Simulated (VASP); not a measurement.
Input of a VASP 6.6.1 run:

The input INCAR:

```
SYSTEM = ThH
ALGO = Fast
EDIFF = 1E-6
ENCUT = 520
GGA = PE
ISIF = 2
ISMEAR = 0
LASPH = .True.
LCHARG = .False.
LREAL = .False.
LWAVE = .False.
NBANDS = 14
NELM = 100
PREC = Accurate
SIGMA = 0.05
```

Contents of KPOINTS:

```
k-points
0
Gamma
  12 12 12
  0 0 0
```

The input POSCAR:

```
ThH
1.0
    0.0000000000      2.6728843357      2.6728843357
    2.6728843357      0.0000000000      2.6728843357
    2.6728843357      2.6728843357      0.0000000000
Th H
1 1
Direct
    0.5000000000      0.5000000000      0.5000000000
    0.0000000000      0.0000000000      0.0000000000
```

Potentials or basis: VASP PAW PBE potentials, release 64 (Th, H).

Launch:

```console
$ cat potpaw_PBE.64/Th/POTCAR potpaw_PBE.64/H/POTCAR > POTCAR
$ mpirun -np 1 vasp_std > vasp.out
```

Estimate the pressure.

-6.2 GPa.

Estimate the band gap on the k mesh.

none (metal or under the smearing width).

Caveat: spin-orbit coupling is left out, which moves the levels of the heavy elements.

Timing: the PBE single point behind this (2 atoms in its input) took 40 s on one MPI rank of Intel Xeon 6975P-C (Granite Rapids). The host was shared with other jobs.
